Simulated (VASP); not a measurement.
A run of VASP 6.6.1:

INCAR

```
SYSTEM = Na2B
PREC     = Accurate       ! precision mode
ENCUT    = 900            ! plane-wave cutoff, eV
EDIFF    = 1E-6           ! SCF threshold, eV
ISMEAR   = 1              ! smearing method
SIGMA    = 0.1            ! smearing width, eV
LREAL    = .False.        ! projectors in reciprocal space
LASPH    = .True.         ! aspherical terms in the spheres
NELM     = 100            ! most SCF steps
ALGO     = Normal         ! electronic algorithm
ISIF     = 2              ! what is computed and relaxed
LWAVE    = .False.        ! write WAVECAR
LCHARG   = .False.        ! write CHGCAR
METAGGA  = R2SCAN         ! meta-GGA
LMIXTAU  = .True.       
LUSE_VDW = .True.       
IVDW_NL  = 2            
BPARAM   = 11.95        
CPARAM   = 0.0093       
ICORELEVEL= 1
```

The input KPOINTS:

```
Automatic mesh
0
Gamma
  7 7 10
  0 0 0
```

File POSCAR:

```
Na2B
1.0
    4.0781156900      0.0000000000      0.0000000000
    0.0000000000      4.0781156900      0.0000000000
    0.0000000000      0.0000000000      2.6864843200
Na B
2 1
Direct
   -0.0005150000      0.4706640000      0.4997400000
    0.5132680000      0.0241830000      0.5025040000
    0.0011840000     -0.0235970000      0.0241570000
```

Potentials or basis: VASP PAW PBE potentials, release 64 (Na_pv, B_h).

Launch:

```sh
$ cat potpaw_PBE.64/Na_pv/POTCAR potpaw_PBE.64/B_h/POTCAR > POTCAR
$ mpirun -np 1 vasp_std > vasp.out
```

Hardware: 1 thread of Intel(R) Xeon(R) Platinum 8375C CPU @ 2.90GHz (Ice Lake), with other jobs on the host.

Problem. Estimate the wall time of this run.

Solution. It took 14 min on 1 thread of Intel(R) Xeon(R) Platinum 8375C CPU @ 2.90GHz (Ice Lake), with other jobs on the host, peak memory 0.58 GiB. Counts: scf iterations 21, k points 246.
